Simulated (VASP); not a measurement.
# N on Cu(111): which site?

Where does N sit on Cu(111), and how strongly does it bind?

Calculated with VASP 6.6.1; RPBE; plane waves and PAW (Cu), in the first sound run; inputs show where later runs differ.

## 1. The starting structure

It takes space group Fm-3m (No. 225, cubic). The conventional cell has a = 3.610 Å, b = 3.610 Å, c = 3.610 Å, α = 90.00°, β = 90.00°, γ = 90.00°. Nearest to Cu lie 12 Cu at 2.55 Å.

Coordinates:

```xyz
1
Lattice="0.0000 1.8050 1.8050 1.8050 0.0000 1.8050 1.8050 1.8050 0.0000" Properties=species:S:1:pos:R:3 pbc="T T T"
Cu    0.0000    0.0000    0.0000
```

## 2. The bulk reference, job relaxation, k-mesh 18×18×18

The bulk crystal is relaxed first, so that the slabs are cut at this functional's lattice.

INCAR reads:

```
SYSTEM = Cu
PREC = Accurate
ENCUT = 570
EDIFF = 1E-06
NELM = 120
ISMEAR = 1
SIGMA = 0.15
LREAL = .FALSE.
ALGO = Normal
GGA = RP
NBANDS = 11
LASPH = .TRUE.
LORBIT = 11
LWAVE = .FALSE.
LCHARG = .FALSE.
KPAR = 4
IBRION = 2
NSW = 30
ISIF = 3
EDIFFG = -0.01
POTIM = 0.4
```

POSCAR reads:

```
Cu
1.0
    0.0000000000      1.8050000000      1.8050000000
    1.8050000000      0.0000000000      1.8050000000
    1.8050000000      1.8050000000      0.0000000000
Cu
1
Direct
    0.0000000000      0.0000000000      0.0000000000
```

KPOINTS reads:

```
Automatic mesh
0
Gamma
18 18 18
0 0 0
```

PAW data sets: Cu (PBE family, release 64).

Command:

```sh
mpirun -np 4 vasp_std
```

The program printed:

```text
[banner, memory and clock lines left out]
running    4 mpi-ranks, on    1 nodes
 distrk:  each k-point on    1 cores,    4 groups
 distr:  one band on    1 cores,    1 groups

 POSCAR found type information on POSCAR Cu
 POSCAR found :  1 types and       1 ions
|                                                                             |
|               ----> ADVICE to this user running VASP <----                  |
|                                                                             |
|     You enforced a specific xc type in the INCAR file but a different       |
|     [... a line on the potential file left out ...]
|     I HOPE YOU KNOW WHAT YOU ARE DOING!                                     |
|                                                                             |

 LDA part: xc-table for (Slater+PW92), standard interpolation
 POSCAR, INCAR and KPOINTS ok, starting setup
 FFT: planning ... GRIDC
 FFT: planning ... GRID_SOFT
 FFT: planning ... GRID
 WAVECAR not read
 entering main loop
       N       E                     dE             d eps       ncg     rms          rms(c)
DAV:   1     0.436927273240E+02    0.43693E+02   -0.58745E+03  4611   0.181E+03
DAV:   2    -0.287991086152E+01   -0.46573E+02   -0.43315E+02  4374   0.210E+02
DAV:   3    -0.403929008262E+01   -0.11594E+01   -0.11522E+01  4902   0.407E+01
DAV:   4    -0.404699940721E+01   -0.77093E-02   -0.77082E-02  4840   0.295E+00
DAV:   5    -0.404707618295E+01   -0.76776E-04   -0.76776E-04  4877   0.296E-01    0.730E+00
DAV:   6    -0.356572061930E+01    0.48136E+00   -0.13273E+01  4964   0.744E+01    0.360E+00
DAV:   7    -0.325090996895E+01    0.31481E+00   -0.20940E+00  4964   0.293E+01    0.608E-01
DAV:   8    -0.324084082611E+01    0.10069E-01   -0.40957E-03  4620   0.791E-01    0.273E-01
DAV:   9    -0.323956837231E+01    0.12725E-02   -0.90492E-03  5141   0.181E+00    0.381E-02
DAV:  10    -0.323956261802E+01    0.57543E-05   -0.64149E-05  6150   0.146E-01    0.837E-03
DAV:  11    -0.323956011493E+01    0.25031E-05   -0.79200E-07  3425   0.142E-02    0.330E-04
DAV:  12    -0.323956017373E+01   -0.58801E-07   -0.11928E-07  2382   0.438E-03
   1 F= -.32395602E+01 E0= -.32395941E+01  d E =-.323956E+01
 curvature:   0.00 expect dE= 0.000E+00 dE for cont linesearch  0.000E+00
 trial: gam= 0.00000 g(F)=  0.797E-63 g(S)=  0.417E-01 ort = 0.000E+00 (trialstep = 0.100E+01)
 search vector abs. value=  0.417E-01
 bond charge predicted
       N       E                     dE             d eps       ncg     rms          rms(c)
DAV:   1    -0.432415168409E+01   -0.10846E+01   -0.19610E+01  5004   0.107E+02    0.807E+00
DAV:   2    -0.351800364452E+01    0.80615E+00   -0.11573E+01  4917   0.665E+01    0.276E+00
DAV:   3    -0.329210275816E+01    0.22590E+00   -0.18971E+00  4911   0.278E+01    0.144E+00
DAV:   4    -0.325823461714E+01    0.33868E-01   -0.14788E-01  6395   0.607E+00    0.348E-01
DAV:   5    -0.325583479264E+01    0.23998E-02   -0.13698E-02  4930   0.236E+00    0.494E-02
DAV:   6    -0.325582569077E+01    0.91019E-05   -0.73409E-05  6246   0.119E-01    0.224E-02
DAV:   7    -0.325582292788E+01    0.27629E-05   -0.33699E-05  4875   0.111E-01    0.557E-04
DAV:   8    -0.325582300356E+01   -0.75677E-07   -0.14700E-07  2622   0.536E-03
   2 F= -.32558230E+01 E0= -.32559137E+01  d E =-.162628E-01
 trial-energy change:   -0.016263  1 .order   -0.017503   -0.041696    0.006689
 step:   0.8412(harm=  0.8618)  dis= 0.00000  next Energy=    -3.256359 (dE=-0.168E-01)
 bond charge predicted
       N       E                     dE             d eps       ncg     rms          rms(c)
DAV:   1    -0.328558018003E+01   -0.29757E-01   -0.48526E-01  5001   0.154E+01    0.144E+00
DAV:   2    -0.326853321658E+01    0.17047E-01   -0.45530E-01  4914   0.131E+01    0.657E-01
DAV:   3    -0.325706319090E+01    0.11470E-01   -0.78012E-02  4908   0.556E+00    0.190E-01
DAV:   4    -0.325636862188E+01    0.69457E-03   -0.65880E-04  5160   0.250E-01    0.881E-03
DAV:   5    -0.325636488544E+01    0.37364E-05   -0.34970E-05  5402   0.111E-01    0.739E-03
DAV:   6    -0.325636261929E+01    0.22661E-05   -0.25783E-06  2954   0.279E-02    0.389E-04
DAV:   7    -0.325636269478E+01   -0.75489E-07   -0.67798E-08  2223   0.376E-03
   3 F= -.32563627E+01 E0= -.32564463E+01  d E =-.168025E-01
 curvature:  -0.42 expect dE=-0.686E-06 dE for cont linesearch -0.686E-06
 trial: gam=-0.00621 g(F)=  0.160E-62 g(S)=  0.163E-05 ort = 0.261E-03 (trialstep = 0.968E+00)
 search vector abs. value=  0.164E-09
 reached required accuracy - stopping structural energy minimisation
```

Run time: 8 s. Hardware: 4 MPI ranks of Intel Xeon 6975P-C (Granite Rapids), shared host; peak memory 0.6 GiB; 30 s of CPU time.

The logs omit lines about the potential files and the build; timing stands in the text.

From OUTCAR (step 2):

```text
ion  position               nearest neighbor table
   1  0.000  0.000  0.000-

  LATTYP: Found a face centered cubic cell.
 ALAT       =     3.6100000000

 Subroutine GETGRP returns: Found 48 space group operations
 (whereof 48 operations were pure point group operations)

The static configuration has the point symmetry O_h .

 Found    195 irreducible k-points:

   k-points           NKPTS =    195   k-points in BZ     NKDIM =    195   number of bands    NBANDS=     11

   dimension x,y,z NGX =    20 NGY =   20 NGZ =   20
   dimension x,y,z NGXF=    40 NGYF=   40 NGZF=   40

   ENCUT  =  570.0 eV  41.89 Ry    6.47 a.u.   4.97  4.97  4.97*2*pi/ulx,y,z

   NELECT =      11.0000    total number of electrons

 k-points in reciprocal lattice and weights: Automatic mesh
   0.00000000  0.00000000  0.00000000       0.000
   0.05555556  0.00000000  0.00000000       0.001
   0.11111111  0.00000000  0.00000000       0.001
   0.16666667  0.00000000  0.00000000       0.001
   0.22222222  0.00000000  0.00000000       0.001
   0.27777778  0.00000000  0.00000000       0.001
   0.33333333  0.00000000  0.00000000       0.001
   0.38888889  0.00000000  0.00000000       0.001
   0.44444444  0.00000000  0.00000000       0.001
[...]
-0.27777778  0.44444444  0.22222222       0.004
  -0.27777778  0.50000000  0.22222222       0.002

 average (electrostatic) potential at core
       1 -64.2390

 E-fermi :   7.0718

 k-point     1 :       0.0000    0.0000    0.0000
  band No.  band energies     occupation
    ...
      2       4.2392      2.00000
      3       4.2392      2.00000
      4       4.2392      2.00000
      5       4.9923      2.00000
      6       4.9923      2.00000
      7      29.1975      0.00000
      8      31.5311      0.00000
      9      31.5312      0.00000
     10      31.5312      0.00000
     11      33.9555      0.00000

 k-point     2 :       0.0556    0.0000    0.0000
  band No.  band energies     occupation
    ...
      2       4.2174      2.00000
      3       4.2589      2.00000
      4       4.2589      2.00000
      5       4.9846      2.00000
      6       4.9846      2.00000
      7      28.4937      0.00000
      8      30.2608      0.00000
      9      31.1685      0.00000
     10      31.1685      0.00000
     11      34.4773      0.00000

 k-point     3 :       0.1111    0.0000    0.0000
  band No.  band energies     occupation
    ...
      2       4.1580      2.00000
      3       4.3101      2.00000
      4       4.3101      2.00000
      5       4.9689      2.00000
      6       4.9689      2.00000
      7      26.0231      0.00000
      8      29.7811      0.00000
      9      30.5081      0.00000
     10      30.5081      0.00000
     11      35.5717      0.00000

  Total        0.0037501      0.0037501      0.0037501     -0.0000000     -0.0000000      0.0000000
  in kB        0.4821223      0.4821223      0.4821223     -0.0000000     -0.0000000      0.0000000
  external PRESSURE =       0.4821223 kB  Pullay stress =       0.0000000 kB

  energy-cutoff  :      570.00
  volume of cell :       12.46
      direct lattice vectors                 reciprocal lattice vectors
     0.000000000  1.840166141  1.840166141    -0.271714596  0.271714596  0.271714596
     1.840166141 -0.000000000  1.840166141     0.271714596 -0.271714596  0.271714596
     1.840166141  1.840166141  0.000000000     0.271714596  0.271714596 -0.271714596

 POSITION                                       TOTAL-FORCE (eV/Angst)
 -----------------------------------------------------------------------------------
      0.00000      0.00000      0.00000        -0.000000      0.000000      0.000000
 -----------------------------------------------------------------------------------
    total drift:                                0.000000      0.000000      0.000000

  FREE ENERGIE OF THE ION-ELECTRON SYSTEM (eV)
  ---------------------------------------------------
  free  energy   TOTEN  =        -3.2563626948 eV

  energy  without entropy=       -3.2566135378  energy(sigma->0) =       -3.25644631

 reached required accuracy - stopping structural energy minimisation

 total charge
# of ion       s       p       d       tot
------------------------------------------
    1        0.427   0.342   9.169   9.937

[... 3 further parts left out ...]
```

CONTCAR:

```
Cu
   1.00000000000000
     0.0000000000000000    1.8401661410712096    1.8401661410712096
     1.8401661410712096   -0.0000000000000000    1.8401661410712096
     1.8401661410712096    1.8401661410712096    0.0000000000000000
  Cu
     1
Direct
     0.0000000000000000    0.0000000000000000    0.0000000000000000
```

This run has no spin polarisation. Its electron count is odd, so without a moment it is a metal by construction. The PAW data sets were made with PBE, which is usual practice but a small mismatch for other functionals. The run keeps the 48 symmetry operations of its start, so it cannot find a distortion of lower symmetry.

The steps of the relaxation:

```csv
step,energy less that of the first step (eV),largest force (eV/Å),pressure (GPa),volume (Å³)
1,0.0000,0.0000,8.17,11.76
2,-0.0163,0.0000,-1.22,12.60
3,-0.0168,0.0000,0.05,12.46
```

| conventional cell, symmetrised | before | after | change |
| --- | --- | --- | --- |
| a (Å) | 3.610 | 3.680 | +1.9 % |
| b (Å) | 3.610 | 3.680 | +1.9 % |
| c (Å) | 3.610 | 3.680 | +1.9 % |
| volume (Å³/atom) | 11.76 | 12.46 | +6.0 % |

Final coordinates:

```xyz
1
Lattice="0.0000 1.8402 1.8402 1.8402 0.0000 1.8402 1.8402 1.8402 0.0000" Properties=species:S:1:pos:R:3 pbc="T T T"
Cu    0.0000    0.0000    0.0000
```

This step gave:

- electronic cycles: 27
- electrons: 11
- free energy (TOTEN): -3.256 eV
- energy at zero smearing: -3.256 eV
- Fermi energy: 7.072 eV
- metallic: yes

The run ended after 3 ionic steps, 0.017 eV below its first step, once forces and stress met EDIFFG = -0.01.

Energy at zero smearing: -3.25645 eV.

## 3. The bulk reference, job self-consistent run, k-mesh 22×22×22

INCAR reads:

```
SYSTEM = Cu
PREC = Normal
ENCUT = 440
EDIFF = 1E-06
NELM = 120
ISMEAR = 1
SIGMA = 0.15
LREAL = .FALSE.
ALGO = Fast
GGA = RP
NBANDS = 11
LASPH = .TRUE.
LORBIT = 11
LWAVE = .FALSE.
LCHARG = .FALSE.
KPAR = 4
```

POSCAR reads:

```
Cu
1.0
    0.0000000000      1.8401661411      1.8401661411
    1.8401661411      0.0000000000      1.8401661411
    1.8401661411      1.8401661411      0.0000000000
Cu
1
Direct
    0.0000000000      0.0000000000      0.0000000000
```

KPOINTS reads:

```
Automatic mesh
0
Gamma
22 22 22
0 0 0
```

Command:

```sh
mpirun -np 4 vasp_std
```

The program printed:

```text
[banner, memory and clock lines left out]
running    4 mpi-ranks, on    1 nodes
[...]
[... a notice as in an earlier step ...]

 LDA part: xc-table for (Slater+PW92), standard interpolation
 POSCAR, INCAR and KPOINTS ok, starting setup
[...]
entering main loop
       N       E                     dE             d eps       ncg     rms          rms(c)
DAV:   1     0.387079712488E+02    0.38708E+02   -0.49256E+03  7706   0.144E+03
DAV:   2    -0.310331065364E+01   -0.41811E+02   -0.39003E+02  7372   0.190E+02
DAV:   3    -0.402722379891E+01   -0.92391E+00   -0.92089E+00  8323   0.356E+01
DAV:   4    -0.403323546165E+01   -0.60117E-02   -0.60109E-02  7984   0.250E+00
[...]
RMM:  11    -0.325510404880E+01   -0.30030E-05   -0.69623E-05  9292   0.151E-01    0.186E-02
RMM:  12    -0.325510530944E+01   -0.12606E-05   -0.26094E-05  9688   0.741E-02    0.499E-03
RMM:  13    -0.325510574437E+01   -0.43493E-06   -0.63510E-06  7272   0.266E-02
   1 F= -.32551057E+01 E0= -.32551529E+01  d E =0.141516E-03
```

Run time: 2.8 s. Hardware: 4 MPI ranks; peak memory 0.51 GiB.

Parts of OUTCAR (step 3):

```text
  Total       -0.0507489     -0.0507489     -0.0507489      0.0000000     -0.0000000      0.0000000
  in kB       -6.5243283     -6.5243283     -6.5243283      0.0000000     -0.0000000      0.0000000
  external PRESSURE =      -6.5243283 kB  Pullay stress =       0.0000000 kB

 POSITION                                       TOTAL-FORCE (eV/Angst)
 -----------------------------------------------------------------------------------
      0.00000      0.00000      0.00000         0.000000      0.000000      0.000000
 -----------------------------------------------------------------------------------
    total drift:                               -0.000000     -0.000000     -0.000000

  FREE ENERGIE OF THE ION-ELECTRON SYSTEM (eV)
  ---------------------------------------------------
  free  energy   TOTEN  =        -3.2551057444 eV

  energy  without entropy=       -3.2552472601  energy(sigma->0) =       -3.25515292

[... 3 further parts left out ...]
[key lines of the parts left out:]
E-fermi :   7.0816
```

This step gave:

| Quantity | Value |
| --- | --- |
| electronic cycles | 13 |
| free energy (TOTEN) | -3.255 eV |
| Fermi energy | 7.082 eV |

Energy at zero smearing: -3.25515 eV.

The run ends at a pressure of -0.65 GPa.

[end of part 1 of 7]

[Lines on the potential files, build, host, timing and source positions are cut from VASP's logs without a mark.]

[Logs are printed without paths, hosts, clocks, repeated set-up lines and the standing remarks that a program may print on its own settings, such as how far it seeks lower states.]

[Hosts, paths, dates, database ids (printed as entryN), source tags and the programs' standing remarks are cut or masked in the printed files.]

[Runs that stopped without an error message from VASP are left out.]

[In band tables of VASP the shares of atoms and orbitals are scaled to a sum of 1 inside the atoms' spheres.]
